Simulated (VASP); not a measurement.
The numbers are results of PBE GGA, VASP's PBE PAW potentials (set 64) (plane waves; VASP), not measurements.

The input files of a VASP run:

File POSCAR:
```
SnO
1
    3.8760000000     0.0000000000     0.0000000000
    0.0000000000     3.8760000000     0.0000000000
    0.0000000000     0.0000000000     4.9368000000
Sn O
2 2
Direct
  0.5000000000   0.0000000000   0.7620000000
  0.0000000000   0.5000000000   0.2380000000
  0.5000000000   0.5000000000   0.0000000000
  0.0000000000   0.0000000000   0.0000000000
```

INCAR:
```
NELM  =  100   ! most electronic steps
SYSTEM  =  SnO
ISIF  =  2   ! forces and stress, cell fixed
ALGO  =  Normal   ! blocked Davidson
EDIFF  =  1E-6   ! SCF stop (eV)
LCHARG  =  .False.
LREAL  =  .False.   ! projection in real space or not
GGA  =  PE   ! PBE
LWAVE  =  .False.
SIGMA  =  0.05   ! width (eV)
LASPH  =  .True.   ! aspherical one-centre terms
PREC  =  Accurate
ISMEAR  =  0
LMAXMIX  =  4   ! l cut-off of mixed one-centre charges
ENCUT  =  520   ! plane-wave cut-off (eV)
```

File KPOINTS:
```
Automatic mesh
0
Gamma
1 1 1
0 0 0
```

POTCAR, in this order: Sn_d O (PBE.64 set). Program: vasp_std.

Output of the run:

### OSZICAR
```
       N       E                     dE             d eps       ncg     rms          rms(c)
DAV:   1     0.379748598650E+03    0.37975E+03   -0.21273E+04    56   0.254E+03
DAV:   2     0.251451829615E+02   -0.35460E+03   -0.34886E+03    56   0.634E+02
DAV:   3    -0.230918499967E+02   -0.48237E+02   -0.48073E+02    48   0.185E+02
DAV:   4    -0.255257533583E+02   -0.24339E+01   -0.24310E+01    64   0.436E+01
DAV:   5    -0.255721779030E+02   -0.46425E-01   -0.46424E-01    48   0.678E+00    0.139E+01
DAV:   6    -0.188247246426E+02    0.67475E+01   -0.30522E+01    72   0.577E+01    0.466E+00
DAV:   7    -0.190270829367E+02   -0.20236E+00   -0.34401E+00    48   0.992E+00    0.320E+00
DAV:   8    -0.189995387316E+02    0.27544E-01   -0.94160E-01    64   0.791E+00    0.140E+00
DAV:   9    -0.189489303044E+02    0.50608E-01   -0.35669E-01    72   0.457E+00    0.300E-01
DAV:  10    -0.189534895239E+02   -0.45592E-02   -0.56508E-02    72   0.169E+00    0.360E-01
DAV:  11    -0.189498814418E+02    0.36081E-02   -0.14595E-02    72   0.886E-01    0.109E-01
DAV:  12    -0.189501768324E+02   -0.29539E-03   -0.32145E-03    48   0.301E-01    0.812E-02
DAV:  13    -0.189500983024E+02    0.78530E-04   -0.41747E-04    56   0.161E-01    0.229E-02
DAV:  14    -0.189500982223E+02    0.80071E-07   -0.21485E-05    64   0.293E-02    0.838E-03
DAV:  15    -0.189500973732E+02    0.84912E-06   -0.23525E-06    32   0.100E-02
   1 F= -.18950097E+02 E0= -.18950097E+02  d E =-.786048E-12
```

**OUTCAR**
```
------------------------ aborting loop because EDIFF is reached ----------------------------------------
  FORCE on cell =-STRESS in cart. coord.  units (eV):
  Direction    XX          YY          ZZ          XY          YZ          ZX
  --------------------------------------------------------------------------------------
  Total       10.1277239     10.1277239     -7.2235955      0.0000000      0.0000000      0.0000000
  in kB      218.7808798    218.7808798   -156.0453848      0.0000000      0.0000000      0.0000000
  external PRESSURE =      93.8387916 kB  Pullay stress =       0.0000000 kB
  volume of cell :       74.17
      direct lattice vectors                 reciprocal lattice vectors
     3.876000000  0.000000000  0.000000000     0.257997936  0.000000000  0.000000000
     0.000000000  3.876000000  0.000000000     0.000000000  0.257997936  0.000000000
     0.000000000  0.000000000  4.936800000     0.000000000  0.000000000  0.202560363
 POSITION                                       TOTAL-FORCE (eV/Angst)
 -----------------------------------------------------------------------------------
      1.93800      0.00000      3.76184         0.000000      0.000000      3.276379
      0.00000      1.93800      1.17496        -0.000000      0.000000     -3.276379
      1.93800      1.93800      0.00000         0.000000      0.000000      0.000000
      0.00000      0.00000      0.00000         0.000000     -0.000000      0.000000
 -----------------------------------------------------------------------------------
    total drift:                                0.000000      0.000000     -0.000000
  FREE ENERGIE OF THE ION-ELECTRON SYSTEM (eV)
  ---------------------------------------------------
  free  energy   TOTEN  =       -18.9500973732 eV

  energy  without entropy=      -18.9500973732  energy(sigma->0) =      -18.95009737
```
(Selected blocks of OUTCAR.)

The compound is SnO in the litharge structure. The cell was not relaxed at this level. The Γ point alone (spacing up to 1.62 per Å, 2π included) is far too coarse for this four-atom cell: the energy, the large forces on Sn and the stress are not converged in the k-mesh and don't describe real SnO.
